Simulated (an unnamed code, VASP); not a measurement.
# CF (F-CC-F chair 4 layers, AA) in two plane-wave programs, part 2 of 2

One calculation is typed for both programs; each brings its own data sets. How far apart do they land? Of the first pair: The structure shown is the start of the unnamed-code relaxation below; VASP solves that cell, so the two are compared at the walk's first step.

VASP 6.6.1 and the unnamed code.

So far: The starting structure; the unnamed code: relaxation, PBE with D3(BJ).

### 3. VASP: single point, PBE with D3(BJ), start cell, pair 1

Level of this step: PBE with D3(BJ); plane waves and PAW (F, C) (VASP).

The same cell, functional, mesh and smearing now go to VASP, with its own data sets.

Lines of VASP's logs that name or quote its potential files are left out.

Contents of INCAR:

```
SYSTEM = CF
PREC = Accurate
ENCUT = 520
EDIFF = 1E-06
NELM = 120
ISMEAR = -1
SIGMA = 0.05
LREAL = .FALSE.
ALGO = Normal
GGA = PE
IVDW = 12
NBANDS = 60
LORBIT = 11
LWAVE = .FALSE.
LCHARG = .FALSE.
ISIF = 2
LDIPOL = .TRUE.
IDIPOL = 3
DIPOL = 0.5 0.5 0.5
LVHAR = .TRUE.
LASPH = .TRUE.
GGA_COMPAT = .FALSE.
EFERMI = MIDGAP
NELMDL = -8
KPAR = 4
```

Contents of POSCAR:

```
CF
1.0
    2.5080000000      0.0000000000      0.0000000000
   -1.2540000000      2.1719920000      0.0000000000
    0.0000000000      0.0000000000     72.5666670000
F C
8 8
Direct
    0.6666665899      0.3333331799      0.3569131816
    0.3333331799      0.6666663597      0.4005512200
    0.6666665899      0.3333331799      0.4377583857
    0.3333331799      0.6666663597      0.4813964103
    0.6666665899      0.3333331799      0.5186035759
    0.3333331799      0.6666663597      0.5622416143
    0.6666665899      0.3333331799      0.5994487800
    0.3333331799      0.6666663597      0.6430868184
    0.6666665899      0.3333331799      0.3752411558
    0.3333331799      0.6666663597      0.3822232458
    0.6666665899      0.3333331799      0.4560863599
    0.3333331799      0.6666663597      0.4630684361
    0.6666665899      0.3333331799      0.5369315501
    0.3333331799      0.6666663597      0.5439136401
    0.6666665899      0.3333331799      0.6177767542
    0.3333331799      0.6666663597      0.6247588442
```

Contents of KPOINTS:

```
Automatic mesh
0
Gamma
18 18 1
0 0 0
```

Potentials, in the order of the species: F and C (PBE family, release 64).

On the command line:

```bash
> mpirun -np 4 vasp_std
```

Numbers of over 12 decimals in the logs are rounded to 6 here.

Log:

```text
[banner, memory and clock lines left out]
running    4 mpi-ranks, on    1 nodes
 distrk:  each k-point on    1 cores,    4 groups
 distr:  one band on    1 cores,    1 groups

 POSCAR found type information on POSCAR F C
 POSCAR found :  2 types and      16 ions
 LDA part: xc-table for (Slater+PW92), standard interpolation
|                                                                             |
|           W    W    AA    RRRRR   N    N  II  N    N   GGGG   !!!           |
|           W    W   A  A   R    R  NN   N  II  NN   N  G    G  !!!           |
|           W    W  A    A  R    R  N N  N  II  N N  N  G       !!!           |
|           W WW W  AAAAAA  RRRRR   N  N N  II  N  N N  G  GGG   !            |
|           WW  WW  A    A  R   R   N   NN  II  N   NN  G    G                |
|           W    W  A    A  R    R  N    N  II  N    N   GGGG   !!!           |
|                                                                             |
|     One of the lattice vectors is very long (>50 A), but AMIN is rather     |
|     large. This can spoil convergence since charge sloshing might occur     |
|     along the long lattice vector. If problems with convergence are         |
|     observed, try to decrease AMIN to a smaller value (e.g. 0.01).          |
|     Note: This warning only applies if the self-consistency cycle is        |
|     used.                                                                   |
|                                                                             |

 POSCAR, INCAR and KPOINTS ok, starting setup
 FFT: planning ... GRIDC
 FFT: planning ... GRID_SOFT
 FFT: planning ... GRID
 WAVECAR not read
 entering main loop
       N       E                     dE             d eps       ncg     rms          rms(c)
DAV:   1     0.820462779598E+03    0.82046E+03   -0.43077E+04  4968   0.124E+03
DAV:   2    -0.188164377549E+02   -0.83928E+03   -0.78851E+03  5880   0.330E+02
DAV:   3    -0.102587455648E+03   -0.83771E+02   -0.83332E+02  5592   0.112E+02
DAV:   4    -0.104003179516E+03   -0.14157E+01   -0.14100E+01  5584   0.166E+01
DAV:   5    -0.104036794825E+03   -0.33615E-01   -0.33532E-01  5632   0.233E+00
DAV:   6    -0.104038082548E+03   -0.12877E-02   -0.12863E-02  5616   0.429E-01
DAV:   7    -0.104038133177E+03   -0.50629E-04   -0.50587E-04  5756   0.787E-02
DAV:   8    -0.104038135946E+03   -0.27691E-05   -0.27673E-05  5208   0.169E-02    0.169E+01
DAV:   9    -0.100515773213E+03    0.35224E+01   -0.58986E+00  5048   0.126E+01    0.927E+00
DAV:  10    -0.998184318081E+02    0.69734E+00   -0.16287E+00  5356   0.620E+00    0.302E+00
DAV:  11    -0.998303608083E+02   -0.11929E-01   -0.31623E-01  5508   0.308E+00    0.814E-01
DAV:  12    -0.998268165634E+02    0.35442E-02   -0.41204E-02  5216   0.131E+00    0.372E-01
DAV:  13    -0.998268815636E+02   -0.65000E-04   -0.10002E-02  5364   0.464E-01    0.650E-02
DAV:  14    -0.998269047917E+02   -0.23228E-04   -0.20173E-04  5512   0.767E-02    0.313E-02
DAV:  15    -0.998270225365E+02   -0.11774E-03   -0.10777E-04  5232   0.572E-02    0.134E-02
DAV:  16    -0.998270454047E+02   -0.22868E-04   -0.11510E-05  5372   0.234E-02    0.423E-03
DAV:  17    -0.998270595762E+02   -0.14172E-04   -0.19146E-06  3912   0.678E-03    0.190E-03
DAV:  18    -0.998270801952E+02   -0.20619E-04   -0.44296E-07  3688   0.433E-03    0.936E-04
DAV:  19    -0.998270934393E+02   -0.13244E-04   -0.19778E-07  3684   0.271E-03    0.101E-03
DAV:  20    -0.998271112145E+02   -0.17775E-04   -0.24930E-07  3644   0.315E-03    0.684E-04
DAV:  21    -0.998271200092E+02   -0.87947E-05   -0.16450E-07  3748   0.238E-03    0.480E-04
DAV:  22    -0.998271224998E+02   -0.24906E-05   -0.93780E-08  3768   0.151E-03    0.416E-04
DAV:  23    -0.998271237838E+02   -0.12840E-05   -0.19942E-08  3532   0.849E-04    0.169E-04
DAV:  24    -0.998271246626E+02   -0.87881E-06   -0.96406E-09  3364   0.557E-04
   1 F= -.10128352E+03 E0= -.10128352E+03  d E =-.971108E-14
```

OUTCAR, selected parts (step 3):

```text
ion  position               nearest neighbor table
   1  0.667  0.333  0.357-   9 1.33
   2  0.333  0.667  0.401-  10 1.33
   3  0.667  0.333  0.438-  11 1.33
   4  0.333  0.667  0.481-  12 1.33
   5  0.667  0.333  0.519-  13 1.33
   6  0.333  0.667  0.562-  14 1.33
   7  0.667  0.333  0.599-  15 1.33
   8  0.333  0.667  0.643-  16 1.33
   9  0.667  0.333  0.375-   1 1.33  10 1.53  10 1.53  10 1.53
  10  0.333  0.667  0.382-   2 1.33   9 1.53   9 1.53   9 1.53
  11  0.667  0.333  0.456-   3 1.33  12 1.53  12 1.53  12 1.53
  12  0.333  0.667  0.463-   4 1.33  11 1.53  11 1.53  11 1.53
  13  0.667  0.333  0.537-   5 1.33  14 1.53  14 1.53  14 1.53
  14  0.333  0.667  0.544-   6 1.33  13 1.53  13 1.53  13 1.53
  15  0.667  0.333  0.618-   7 1.33  16 1.53  16 1.53  16 1.53
  16  0.333  0.667  0.625-   8 1.33  15 1.53  15 1.53  15 1.53

  LATTYP: Found a hexagonal cell.
 ALAT       =     2.5080000000
 C/A-ratio  =    28.9340777512

 Subroutine GETGRP returns: Found 12 space group operations
 (whereof 12 operations were pure point group operations)

The static configuration has the point symmetry D_3d.

 Found     37 irreducible k-points:

   k-points           NKPTS =     37   k-points in BZ     NKDIM =     37   number of bands    NBANDS=     60

   dimension x,y,z NGX =    20 NGY =   20 NGZ =  540
   dimension x,y,z NGXF=    40 NGYF=   40 NGZF= 1080

   ENCUT  =  520.0 eV  38.22 Ry    6.18 a.u.   4.66  4.66134.93*2*pi/ulx,y,z

   NELECT =      88.0000    total number of electrons

 k-points in reciprocal lattice and weights: Automatic mesh
   0.00000000  0.00000000  0.00000000       0.003
   0.05555556  0.00000000  0.00000000       0.019
   0.11111111  0.00000000  0.00000000       0.019
   0.16666667  0.00000000  0.00000000       0.019
   0.22222222  0.00000000  0.00000000       0.019
   0.27777778  0.00000000  0.00000000       0.019
   0.33333333  0.00000000  0.00000000       0.019
   0.38888889  0.00000000  0.00000000       0.019
   0.44444444  0.00000000  0.00000000       0.019
[...]
0.33333333  0.27777778  0.00000000       0.037
   0.33333333  0.33333333  0.00000000       0.006

 dipolmoment           0.000000      0.000000      0.000010 electrons x Angstroem

 average (electrostatic) potential at core
       1 -84.2176       2 -84.2199       3 -84.2199       4 -84.2198       5 -84.2198
       6 -84.2196       7 -84.2196       8 -84.2173       9 -60.0094      10 -60.0085
      11 -60.0092      12 -60.0092      13 -60.0089      14 -60.0089      15 -60.0082
      16 -60.0090

 E-fermi :  -2.4166

 k-point     1 :       0.0000    0.0000    0.0000
  band No.  band energies     occupation
    ...
     40      -3.9308      2.00000
     41      -3.9271      2.00000
     42      -3.9271      2.00000
     43      -3.9249      2.00000
     44      -3.9249      2.00000
     45      -0.9082      0.00000
     46      -0.7740      0.00000
     47      -0.5868      0.00000
     48      -0.4153      0.00000
     49       3.1372      0.00000
    ...

 k-point     2 :       0.0556    0.0000    0.0000
  band No.  band energies     occupation
    ...
     40      -4.1683      2.00000
     41      -4.0257      2.00000
     42      -4.0219      2.00000
     43      -4.0178      2.00000
     44      -4.0153      2.00000
     45      -0.7134      0.00000
     46      -0.5797      0.00000
     47      -0.3917      0.00000
     48      -0.2186      0.00000
     49       3.2314      0.00000
    ...

 k-point     3 :       0.1111    0.0000    0.0000
  band No.  band energies     occupation
    ...
     40      -4.7701      2.00000
     41      -4.2602      2.00000
     42      -4.2552      2.00000
     43      -4.2499      2.00000
     44      -4.2465      2.00000
     45      -0.2575      0.00000
     46      -0.1290      0.00000
     47       0.0531      0.00000
     48       0.2227      0.00000
     49       3.4955      0.00000
    ...

 Edisp (eV)   -1.45640

  Total      14.95751    14.95751    24.27856    -0.00000     0.00000     0.00000
  in kB      60.62432    60.62433    98.40350    -0.00000     0.00000     0.00000
  external pressure =       73.22 kB  Pullay stress =        0.00 kB

  energy-cutoff  :      520.00
  volume of cell :      395.30
      direct lattice vectors                 reciprocal lattice vectors
     2.508000000  0.000000000  0.000000000     0.398724083  0.230203426  0.000000000
    -1.254000000  2.171992000  0.000000000     0.000000000  0.460406852  0.000000000
     0.000000000  0.000000000 72.566667000     0.000000000  0.000000000  0.013780432

 POSITION                                       TOTAL-FORCE (eV/Angst)
 -----------------------------------------------------------------------------------
      1.25400      0.72400     25.90000        -0.000000     -0.000000     -2.214010
      0.00000      1.44799     29.06667        -0.000000     -0.000000      2.196564
      1.25400      0.72400     31.76667         0.000000      0.000000     -2.196184
      0.00000      1.44799     34.93333        -0.000000      0.000000      2.195304
      1.25400      0.72400     37.63333        -0.000000     -0.000000     -2.195304
      0.00000      1.44799     40.80000         0.000000      0.000000      2.196184
      1.25400      0.72400     43.50000         0.000000      0.000000     -2.196564
      0.00000      1.44799     46.66667         0.000000     -0.000000      2.214010
      1.25400      0.72400     27.23000        -0.000000     -0.000000      1.582477
      0.00000      1.44799     27.73667         0.000000      0.000000     -1.567744
      1.25400      0.72400     33.09667         0.000000      0.000000      1.574475
      0.00000      1.44799     33.60333         0.000000      0.000000     -1.574165
      1.25400      0.72400     38.96333        -0.000000     -0.000000      1.574165
      0.00000      1.44799     39.47000        -0.000000     -0.000000     -1.574475
      1.25400      0.72400     44.83000        -0.000000      0.000000      1.567744
      0.00000      1.44799     45.33667        -0.000000      0.000000     -1.582477
 -----------------------------------------------------------------------------------
    total drift:                               -0.000000      0.008589      0.003059

  FREE ENERGIE OF THE ION-ELECTRON SYSTEM (eV)
  ---------------------------------------------------
  free  energy   TOTEN  =      -101.2835223144 eV

  energy  without entropy=     -101.2835223144  energy(sigma->0) =     -101.28352231

 vacuum level on the upper side and lower side of the slab         3.324         3.323

 total charge
# of ion       s       p       d       tot
------------------------------------------
    1        1.754   4.407   0.000   6.161
    2        1.754   4.407   0.000   6.162
    3        1.754   4.407   0.000   6.162
    4        1.754   4.407   0.000   6.162
    5        1.754   4.407   0.000   6.162
    6        1.754   4.407   0.000   6.162
    7        1.754   4.407   0.000   6.162
    8        1.754   4.407   0.000   6.161
    9        0.840   1.731   0.000   2.571
   10        0.840   1.731   0.000   2.571
   11        0.840   1.731   0.000   2.571
   12        0.840   1.731   0.000   2.571
   13        0.840   1.731   0.000   2.571
   14        0.840   1.731   0.000   2.571
   15        0.840   1.731   0.000   2.571
   16        0.840   1.731   0.000   2.571
--------------------------------------------------
tot         20.752  49.108   0.000  69.860

[... 3 further parts left out ...]
```

### 4. Differences

Known differences besides the potentials themselves: the unnamed code cuts the interaction across the vacuum, VASP repeats the sheet with a dipole correction (LDIPOL); the cutoff is 420 eV in the unnamed code and 520 eV in VASP. Total energies have different zeros and are not compared.

Forces on 7 of the 16 atoms, those with the largest forces and the largest differences (eV/Å; atoms numbered as in POSCAR):

```
atom       unnamed x, y, z          VASP x, y, z
  F1  0.000, 0.000, -1.794  0.000, 0.000, -2.214
  F2   0.000, 0.000, 1.777   0.000, 0.000, 2.197
  F3  0.000, 0.000, -1.775  0.000, 0.000, -2.196
  F4   0.000, 0.000, 1.775   0.000, 0.000, 2.195
  F6   0.000, 0.000, 1.775   0.000, 0.000, 2.196
  F7  0.000, 0.000, -1.777  0.000, 0.000, -2.197
  F8   0.000, 0.000, 1.794   0.000, 0.000, 2.214
```

The forces differ by 226 meV/Å r.m.s., which is 20.5 % of the r.m.s. force of 1.105 eV/Å (both taken over all components). Where the cell holds vacuum, a pressure given here is an average over it and none of the material.

### 5. The unnamed code: relaxation, PBE with D3(BJ)

This run makes the geometry at which the two programs are then compared.

The structure compared here is the end of the unnamed-code relaxation.

This is the run of step 2 again, met here at its other cell.

### 6. VASP: single point, PBE with D3(BJ), relaxed cell, pair 2

The same cell, functional, mesh and smearing now go to VASP, with its own data sets.

INCAR is that of step 3.

Contents of POSCAR:

```
CF
1.0
    2.5975009489      0.0000000000      0.0000000000
   -1.2987504745      2.2495018081      0.0000000000
    0.0000000000      0.0000000000     72.5666666684
F C
8 8
Direct
    0.6666666667      0.3333333333      0.3549998772
    0.3333333333      0.6666666667      0.3995956989
    0.6666666667      0.3333333333      0.4368277883
    0.3333333333      0.6666666667      0.4814170343
    0.6666666667      0.3333333333      0.5185829657
    0.3333333333      0.6666666667      0.5631722117
    0.6666666667      0.3333333333      0.6004043011
    0.3333333333      0.6666666667      0.6450001228
    0.6666666667      0.3333333333      0.3739110467
    0.3333333333      0.6666666667      0.3806888778
    0.6666666667      0.3333333333      0.4557341584
    0.3333333333      0.6666666667      0.4625106927
    0.6666666667      0.3333333333      0.5374893073
    0.3333333333      0.6666666667      0.5442658416
    0.6666666667      0.3333333333      0.6193111222
    0.3333333333      0.6666666667      0.6260889533
```

KPOINTS is that of step 3.

On the command line:

```bash
> mpirun -np 4 vasp_std
```

Log:

```text
[banner, memory and clock lines left out]
running    4 mpi-ranks, on    1 nodes
[...]
LDA part: xc-table for (Slater+PW92), standard interpolation
 [... a notice as in an earlier step ...]

 POSCAR, INCAR and KPOINTS ok, starting setup
[...]
entering main loop
       N       E                     dE             d eps       ncg     rms          rms(c)
DAV:   1     0.818778388469E+03    0.81878E+03   -0.41915E+04  4912   0.123E+03
DAV:   2    -0.150765753943E+02   -0.83385E+03   -0.78786E+03  5976   0.323E+02
DAV:   3    -0.102969695589E+03   -0.87893E+02   -0.87444E+02  5548   0.113E+02
DAV:   4    -0.104455378159E+03   -0.14857E+01   -0.14796E+01  5540   0.169E+01
[...]
DAV:  22    -0.100871065243E+03   -0.23841E-05   -0.16141E-07  3868   0.183E-03    0.713E-04
DAV:  23    -0.100871066615E+03   -0.13723E-05   -0.57608E-08  3676   0.112E-03    0.360E-04
DAV:  24    -0.100871067354E+03   -0.73854E-06   -0.28354E-08  3552   0.723E-04
   1 F= -.10221806E+03 E0= -.10221806E+03  d E =-.167644E-13
```

Parts of OUTCAR (step 6):

```text
 Edisp (eV)   -1.34699

  Total      -0.19659    -0.19659     3.58106     0.00000     0.00000     0.00000
  in kB      -0.74282    -0.74282    13.53142     0.00000     0.00000     0.00000
  external pressure =        4.02 kB  Pullay stress =        0.00 kB

 POSITION                                       TOTAL-FORCE (eV/Angst)
 -----------------------------------------------------------------------------------
      1.29875      0.74983     25.76116         0.000000      0.000000     -0.357426
     -0.00000      1.49967     28.99733         0.000000      0.000000      0.357873
      1.29875      0.74983     31.69914        -0.000000      0.000000     -0.359313
     -0.00000      1.49967     34.93483         0.000000     -0.000000      0.357814
      1.29875      0.74983     37.63184        -0.000000      0.000000     -0.357814
     -0.00000      1.49967     40.86753        -0.000000     -0.000000      0.359313
      1.29875      0.74983     43.56934         0.000000     -0.000000     -0.357873
     -0.00000      1.49967     46.80551        -0.000000     -0.000000      0.357426
      1.29875      0.74983     27.13348        -0.000000     -0.000000      0.312975
     -0.00000      1.49967     27.62532        -0.000000     -0.000000     -0.313320
      1.29875      0.74983     33.07111         0.000000      0.000000      0.314125
     -0.00000      1.49967     33.56286         0.000000      0.000000     -0.313885
      1.29875      0.74983     39.00381         0.000000     -0.000000      0.313885
     -0.00000      1.49967     39.49556         0.000000     -0.000000     -0.314125
      1.29875      0.74983     44.94134         0.000000      0.000000      0.313320
     -0.00000      1.49967     45.43319         0.000000      0.000000     -0.312975
 -----------------------------------------------------------------------------------
    total drift:                               -0.000000     -0.000000      0.000000

  FREE ENERGIE OF THE ION-ELECTRON SYSTEM (eV)
  ---------------------------------------------------
  free  energy   TOTEN  =      -102.2180597985 eV

  energy  without entropy=     -102.2180597985  energy(sigma->0) =     -102.21805980

[... 1 part as in an earlier step ...]

[... 2 further parts left out ...]
[key lines of the parts left out:]
E-fermi :  -3.1328
```

### 7. Side by side

The two programs side by side:

```
              quantity  unnamed  VASP  difference
gap on the k mesh (eV)   3.016  2.972      +0.045
```

Forces on 7 of the 16 atoms, those with the largest forces and the largest differences (eV/Å; atoms numbered as in POSCAR):

```
atom       unnamed x, y, z          VASP x, y, z
  F1   0.000, 0.000, 0.000  0.000, 0.000, -0.357
  F2   0.000, 0.000, 0.000   0.000, 0.000, 0.358
  F3  0.000, 0.000, -0.001  0.000, 0.000, -0.359
  F4   0.000, 0.000, 0.000   0.000, 0.000, 0.358
  F5   0.000, 0.000, 0.000  0.000, 0.000, -0.358
  F6   0.000, 0.000, 0.001   0.000, 0.000, 0.359
  F7   0.000, 0.000, 0.000  0.000, 0.000, -0.358
```

The forces differ by 195 meV/Å r.m.s., where the r.m.s. force is 0.001 eV/Å in the unnamed code and 0.194 eV/Å in VASP: the atoms lie near their places of rest in the unnamed code, so a percentage would say little (all taken over all components). A gap on the mesh is an upper bound, since the band edges may lie between its points. Where the cell holds vacuum, a pressure given here is an average over it and none of the material.

### 8. Summary of results

```json
{
 "r.m.s. force difference (single point, PBE with D3(BJ), start cell, pair 1)": "20 % of the r.m.s. force",
 "r.m.s. force difference (single point, PBE with D3(BJ), relaxed cell, pair 2)": "195 meV/Å",
 "difference in gap on the k mesh (single point, PBE with D3(BJ), relaxed cell, pair 2)": "0.045 eV"
}
```

In words: The r.m.s. force difference is 195 meV/Å (single point, PBE with D3(BJ), relaxed cell, pair 2), beyond the 12 meV/Å picked in this series as the mark of a large difference. What causes the difference of the single point, PBE with D3(BJ), start cell, pair 1 pair stays open here. What causes the difference of the single point, PBE with D3(BJ), relaxed cell, pair 2 pair stays open here. How closely two codes agree says nothing of how well the functional describes the real material.

[Lines on the potential files, build, host, timing and source positions are cut from VASP's logs without a mark.]

[Logs are printed without paths, hosts, clocks, repeated set-up lines and the standing remarks that a program may print on its own settings, such as how far it seeks lower states.]

[Hosts, paths, dates, database ids (printed as entryN), source tags and the programs' standing remarks are cut or masked in the printed files.]

[VASP runs that did not converge can be left out without a line of their own.]
